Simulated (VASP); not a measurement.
# Mg3SiC (an interface model) in VASP: relaxation of the atoms with PBE+D3(BJ)

Aim: the relaxation of the atoms of Mg3SiC (an interface model) with PBE+D3(BJ).

All numbers are computed with VASP 6.6.1; they aren't measurements. Logs are shortened: lines on timing, memory, paths and dates and some standing lists are left out, and cuts for length are marked.

## Step 1: The structure

The cell holds a interface, 5 atoms: a = 3.134 Å, b = 3.134 Å, c = 21.986 Å, α = 90.00°, β = 90.00°, γ = 120.00°.

The cell was built by a generator and needn't be a form met in nature.

## Step 2: Relaxation of the atoms, PBE+D3(BJ)

Input file INCAR:

```
ALGO = Normal ; DIPOL = 0.5 0.5 0.533
EDIFF = 1E-7 ; EDIFFG = -0.02
ENCUT = 520 ; GGA = PE
IBRION = 2 ; IDIPOL = 3
ISIF = 2 ; ISMEAR = 1
IVDW = 12 ; KPAR = 2
LASPH = T ; LCHARG = F
LDIPOL = T ; LREAL = F
LWAVE = F ; NELM = 120
NSW = 90 ; PREC = Accurate
SIGMA = 0.1
```

Input file KPOINTS:

```
k-points
0
Gamma
  12 12 1
```

Input file POSCAR:

```
Mg3SiC
1.0
    3.1343704200      0.0000000000      0.0000000000
   -1.5671852100      2.7144444300      0.0000000000
    0.0000000000      0.0000000000     21.9859595600
Mg Si C
3 1 1
Selective dynamics
Direct
    0.6666670000      0.3333330000      0.3183850100  F F F
    0.3333330000      0.6666670000      0.4340488200  T T T
    0.6666670000      0.3333330000      0.5497126300  T T T
    0.6666670000      0.3333330000      0.6816149900  T T T
    0.0000000000      1.0000000000      0.6816149900  T T T
```

Potentials or basis: VASP PAW PBE potentials, release 64 (Mg, Si, C).

Launch:

```bash
cat potpaw_PBE.64/Mg/POTCAR potpaw_PBE.64/Si/POTCAR potpaw_PBE.64/C/POTCAR > POTCAR
mpirun -np 2 vasp_std > vasp.out
```

OUTCAR:

```text
EDIFF = 1E-7
   EDIFFG = -0.02
   ENCUT = 520
   GGA = PE
   IBRION = 2
   ISIF = 2
   ISMEAR = 1
   IVDW = 12
   LASPH = T
   LREAL = F
   NELM = 120
   NSW = 90
   PREC = Accurate
 IVDW          = 12

 ion  position               nearest neighbor table
   1  0.667  0.333  0.318-   2 3.12   2 3.12   2 3.12
   2  0.333  0.667  0.434-   1 3.12   3 3.12   1 3.12   3 3.12   1 3.12   3 3.12
   3  0.667  0.333  0.550-   4 2.90   2 3.12   2 3.12   2 3.12
   4  0.667  0.333  0.682-   5 1.81   5 1.81   5 1.81   3 2.90
   5  0.000  0.000  0.682-   4 1.81   4 1.81   4 1.81

  LATTYP: Found a hexagonal cell.
 ALAT       =     3.1343704200
 C/A-ratio  =     7.0144739179

  Lattice vectors:

 A1 = (   3.1343704200,   0.0000000000,   0.0000000000)
 A2 = (  -1.5671852100,   2.7144444300,   0.0000000000)
 A3 = (   0.0000000000,   0.0000000000,  21.9859595600)

Analysis of symmetry for initial positions (statically):
=====================================================================
 Subroutine PRICEL returns:
 Original cell was already a primitive cell.

 Routine SETGRP: Setting up the symmetry group for a
 hexagonal supercell.

 Subroutine GETGRP returns: Found  6 space group operations
 (whereof  6 operations were pure point group operations)
 out of a pool of 24 trial point group operations.

The static configuration has the point symmetry C_3v.

Analysis of symmetry for dynamics (positions and initial velocities):
=====================================================================
 Subroutine PRICEL returns:
 Original cell was already a primitive cell.

 Routine SETGRP: Setting up the symmetry group for a
 hexagonal supercell.

 Subroutine GETGRP returns: Found  6 space group operations
 (whereof  6 operations were pure point group operations)
 out of a pool of 24 trial point group operations.

The dynamic configuration has the point symmetry C_3v.

Analysis of constrained symmetry for selective dynamics:
=====================================================================
 Subroutine PRICEL returns:
 Original cell was already a primitive cell.

 Routine SETGRP: Setting up the symmetry group for a
 hexagonal supercell.

 Subroutine GETGRP returns: Found  6 space group operations
 (whereof  6 operations were pure point group operations)
 out of a pool of 24 trial point group operations.

The constrained configuration has the point symmetry C_3v.

 Subroutine INISYM returns: Found  6 space group operations
 (whereof  6 operations are pure point group operations),
 and found     1 'primitive' translations

----------------------------------------------------------------------------------------

                                     Primitive cell

  volume of cell :     187.0582

  direct lattice vectors                    reciprocal lattice vectors
     3.134370420  0.000000000  0.000000000     0.319043338  0.184199755  0.000000000
    -1.567185210  2.714444430  0.000000000     0.000000000  0.368399511  0.000000000
     0.000000000  0.000000000 21.985959560     0.000000000  0.000000000  0.045483573

  length of vectors
     3.134370420  3.134370439 21.985959560     0.368399513  0.368399511  0.045483573

  position of ions in fractional coordinates (direct lattice)
     0.666667000  0.333333000  0.318385010
     0.333333000  0.666667000  0.434048820
     0.666667000  0.333333000  0.549712630
     0.666667000  0.333333000  0.681614990
     0.000000000  0.000000000  0.681614990

  ion indices of the primitive-cell ions
   primitive index   ion index
                 1           1
                 2           2
                 3           3
                 4           4
                 5           5

----------------------------------------------------------------------------------------

 KPOINTS: k-points

Automatic generation of k-mesh.
 Grid dimensions read from file:
 generate k-points for:   12   12    1

 Generating k-lattice:

[... 20 lines left out ...]
  0.166667 -0.000000  0.000000      6.000000
  0.250000  0.000000  0.000000      6.000000
  0.333333  0.000000  0.000000      6.000000
  0.416667 -0.000000  0.000000      6.000000
[... 11 lines left out ...]
  0.333333  0.250000  0.000000     12.000000
  0.333333  0.333333  0.000000      2.000000
   k-points           NKPTS =     19   k-points in BZ     NKDIM =     19   number of bands    NBANDS=     11
   number of dos      NEDOS =    301   number of ions     NIONS =      5
   total plane-waves  NPLWV =  96768
   dimension x,y,z NGX =    24 NGY =   24 NGZ =  168
   dimension x,y,z NGXF=    48 NGYF=   48 NGZF=  336
   ions per type =               3   1   1
   NGX,Y,Z   is equivalent  to a cutoff of  12.73, 12.73, 12.70 a.u.
   NGXF,Y,Z  is equivalent  to a cutoff of  25.46, 25.46, 25.41 a.u.
 SYSTEM =  unknown system
   PREC   = accura    normal or accurate (medium, high low for compatibility)
   ISTART =      0    job   : 0-new  1-cont  2-samecut
   ICHARG =      2    charge: 1-file 2-atom 10-const
   ISPIN  =      1    spin polarized calculation?
   LNONCOLLINEAR =      F non collinear calculations
   LSORBIT =      F    spin-orbit coupling
   LASPH  =      T    aspherical Exc in radial PAW
   ENCUT  =  520.0 eV  38.22 Ry    6.18 a.u.   5.83  5.83 40.88*2*pi/ulx,y,z
   NELM   =    120;   NELMIN=  2; NELMDL= -5     # of ELM steps
   EDIFF  = 0.1E-06   stopping-criterion for ELM
   LREAL  =      F    real-space projection
   EDIFFG = -.2E-01   stopping-criterion for IOM
   NSW    =     90    number of steps for IOM
   IBRION =      2    ionic relax: 0-MD 1-quasi-New 2-CG
   NFREE  =      1    steps in history (QN), initial steepest desc. (CG)
   ISIF   =      2    stress and relaxation
   ISYM   =      2    0-nonsym 1-usesym 2-fastsym
   POTIM  = 0.5000    time-step for ionic-motion
   TEBEG  =    0.0;   TEEND  =   0.0 temperature during run
   PSTRESS=    0.0 pullay stress
   NELECT =      14.0000    total number of electrons
   NUPDOWN=      -1.0000    fix difference up-down
   EMIN   =  10.00;   EMAX   =-10.00  energy-range for DOS
   EFERMI =   0.00;   METHOD = LEGACY
   ISMEAR =     1;   SIGMA  =   0.10  broadening in eV -4-tet -1-fermi 0-gaus
   EFERMI_NEDOS =   21; number of points for ismear=-14 and -15
   IALGO  =     38    algorithm
   IMIX   =      4    mixing-type and parameters
     AMIX     =   0.40;   BMIX     =  1.00
     AMIX_MAG =   1.60;   BMIX_MAG =  1.00
  volume/ion in A,a.u.               =      37.41       252.47
  Fermi-wavevector in a.u.,A,eV,Ry     =   0.689909  1.303739  6.476029  0.475975
  Thomas-Fermi vector in A             =   1.771128
   LORBIT       =      0    0 simple, 1 ext, 2 COOP (PROOUT), +10 PAW based schemes
   GGA     = PE    functional components
   LHFCALC =     F    Hartree Fock is set to
   AEXX    =    0.0000 exact exchange contribution
   IVDW    =    12    specifies the selected vdW correction
   LEPSILON=     F    determine dielectric tensor
   LRPA    =     F    only Hartree local field effects (RPA)
 conjugate gradient relaxation of ions
 non-spin polarized calculation
 Methfessel and Paxton  Order N= 1 SIGMA  =   0.10
  energy-cutoff  :      520.00
  volume of cell :      187.06
 maximum number of plane-waves:      5068
 NGX is ok and might be reduce to    24
   NGX = 11   NGY = 11   NGZ = 81

--------------------------------------- Ionic step        1  -------------------------------------------

 number of electron      14.0000000 magnetization

 Free energy of the ion-electron system (eV)
  ---------------------------------------------------
  ext. energy  EPLUGINS =         0.00000000
  ---------------------------------------------------
  free energy    TOTEN  =       -17.81078606 eV

  energy without entropy =      -17.80942813  energy(sigma->0) =      -17.81033342

------------------------ aborting loop because EDIFF is reached ----------------------------------------

 Edisp (eV)   -1.11744

 E8    (eV) :    -0.4807
[... 114 lines left out ...]
  FREE ENERGIE OF THE ION-ELECTRON SYSTEM (eV)
  ---------------------------------------------------
  free  energy   TOTEN  =       -18.9467421376 eV

  energy  without entropy=      -18.9470614505  energy(sigma->0) =      -18.94684858

[... ionic steps 4 to 14 ...]

--------------------------------------- Ionic step       15  -------------------------------------------

 number of electron      14.0000001 magnetization

------------------------ aborting loop because EDIFF is reached ----------------------------------------
[... 75 lines left out ...]
  FREE ENERGIE OF THE ION-ELECTRON SYSTEM (eV)
  ---------------------------------------------------
  free  energy   TOTEN  =       -18.9961574759 eV

  energy  without entropy=      -18.9978480435  energy(sigma->0) =      -18.99672100

 dipolmoment           0.000000      0.000000      0.000550 electrons x Angstroem

--------------------------------------- Ionic step       17  -------------------------------------------

 number of electron      14.0000001 magnetization

 dipolmoment           0.000000      0.000000     -0.000205 electrons x Angstroem

 Free energy of the ion-electron system (eV)
  ---------------------------------------------------
  ext. energy  EPLUGINS =         0.00000000
  ---------------------------------------------------
  free energy    TOTEN  =       -17.92730228 eV

  energy without entropy =      -17.92894371  energy(sigma->0) =      -17.92784942

 E-fermi :   0.1785     XC(G=0):  -5.2445

 val. band max:        0.1342037527   @ k =   0.3333   0.2500   0.0000
 cond. band min:       0.1797256789   @ k =   0.3333   0.3333   0.0000
 fundamental gap:      0.0455219262
 Fermi energy:         0.1785494767

 k-point     1 :       0.0000    0.0000    0.0000
  band No.  band energies     occupation
      1     -14.9954      2.00000
      2      -6.5296      2.00000
      3      -5.7217      2.00000
      4      -4.8108      2.00000
      5      -2.8245      2.00000
      6      -2.8245      2.00000
      7      -2.8084      2.00000
      8      -0.6273      2.00000
      9       1.6411     -0.00000
     10       2.9192      0.00000
     11       3.5395      0.00000
[... 240 lines left out ...]
  band No.  band energies     occupation
      1     -11.5736      2.00000
      2      -8.7301      2.00000
      3      -6.9984      2.00000
      4      -1.5925      2.00000
      5      -0.0882      2.00106
      6      -0.0046      2.02647
      7       0.1797      0.98009
      8       0.3674     -0.02252
      9       0.8298     -0.00000
     10       1.1977     -0.00000
     11       2.4621      0.00000

------------------------ aborting loop because EDIFF is reached ----------------------------------------

 vacuum level on the upper side and lower side of the slab       (xc-potential included)        -0.170        -0.249

 Edisp (eV)   -1.06893

 E8    (eV) :    -0.4589

  FORCE on cell =-STRESS in cart. coord.  units (eV):
  Direction    XX          YY          ZZ          XY          YZ          ZX
  --------------------------------------------------------------------------------------
  -------------------------------------------------------------------------------------
  Total      -2.01307    -2.01307     0.10487    -0.00000    -0.00000    -0.00000
  in kB     -17.24221   -17.24221     0.89826    -0.00000    -0.00000    -0.00000
  external pressure =      -11.20 kB  Pullay stress =        0.00 kB
[... 20 lines left out ...]
  FREE ENERGIE OF THE ION-ELECTRON SYSTEM (eV)
  ---------------------------------------------------
  free  energy   TOTEN  =       -18.9962285152 eV

  energy  without entropy=      -18.9978699445  energy(sigma->0) =      -18.99677566

 reached required accuracy - stopping structural energy minimisation

 vacuum level on the upper side and lower side of the slab         3.690         3.620
```

Wall time 12 min (2 MPI ranks of Intel Xeon Platinum 8375C at 2.90GHz (Ice Lake), shared host); peak memory 0.33 GiB.

Results:

```yaml
Free_energy: -18.9962 eV
Energy_gained_by_relaxing: 13.6 meV/atom
Ionic_steps: 17
Band_gap_on_the_k_mesh: none (metal or under the smearing width)
Dispersion_energy_per_atom: -0.214 eV
```

Step by step:
```
step  energy change (eV)  largest force (eV/Å)  pressure (GPa)
   1              0.0000                0.3126           -0.50
   2             -0.0066                0.2598           -0.51
   3             -0.0185                0.1608           -0.54
   4             -0.0196                0.2283           -0.55
   5             -0.0244                0.1849           -0.57
   6             -0.0334                0.1392           -0.62
   7             -0.0284                0.2440           -0.65
   8             -0.0350                0.1563           -0.64
   9             -0.0402                0.1946           -0.68
  10             -0.0431                0.2558           -0.74
  11             -0.0465                0.2448           -0.77
  12             -0.0553                0.2021           -0.88
  13             -0.0640                0.1253           -1.06
  14             -0.0673                0.0462           -1.10
  15             -0.0675                0.0482           -1.11
  16             -0.0679                0.0284           -1.12
  17             -0.0680                0.0171           -1.12
```

Final structure:
```
Mg Si C
1.0
     3.13437    0.00000    0.00000
    -1.56719    2.71444    0.00000
     0.00000    0.00000   21.98596
Mg Si C
3 1 1
Direct
  0.66667 0.33333 0.31838
  0.33333 0.66667 0.43590
  0.66667 0.33333 0.55200
  0.66667 0.33333 0.70153
  0.00000 0.00000 0.70358
```
